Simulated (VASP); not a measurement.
VASP runs on AsPt (a trial cell in the rocksalt structure, space group Fm-3m) share one base input (PBE GGA, plane waves, VASP's PBE PAW potentials (set 64)) and change the settings named in each case.

**KPOINTS**
```
Automatic mesh
0
Gamma
8 8 8
0 0 0
```

POSCAR:
```
AsPt
1
    0.0000000000     2.7473450000     2.7473450000
    2.7473450000     0.0000000000     2.7473450000
    2.7473450000     2.7473450000     0.0000000000
As Pt
1 1
Direct
  0.0000000000   0.0000000000   0.0000000000
  0.5000000000   0.5000000000   0.5000000000
```

### INCAR
```
SYSTEM = AsPt
PREC = Accurate
ENCUT = 400
EDIFF = 1E-6
NELM = 100
ALGO = Normal
LREAL = .FALSE.
LASPH = .TRUE.
ISMEAR = 0
SIGMA = 0.05
GGA = PE
LMAXMIX = 6
LWAVE = .FALSE.
LCHARG = .FALSE.
ISIF = 2
```

POTCAR, in this order: As Pt (PBE.64 set). Program: vasp_std.

```tsv
change	E (eV/atom)	P (GPa)	electronic steps
base run	-5.3658	-14.29	13
EDIFF = 1E-2	(withheld)	(withheld)	(withheld)
EDIFF = 1E-3	-5.3660	-14.29	9
EDIFF = 1E-4	-5.3658	-14.28	11
EDIFF = 1E-5	-5.3658	-14.29	11
EDIFF = 1E-8	-5.3658	-14.30	16
```

Problem. Fill in the missing entries.

Solution. 
- EDIFF = 1E-2, E (eV/atom): -5.3661
- EDIFF = 1E-2, P (GPa): -14.52
- EDIFF = 1E-2, electronic steps: 8

The structure was generated: AsPt was put into the rocksalt type (Fm-3m), which need not be its known phase. The cell was not relaxed at this level. The electron count is odd and the run is not spin-polarised, which forces a metal.
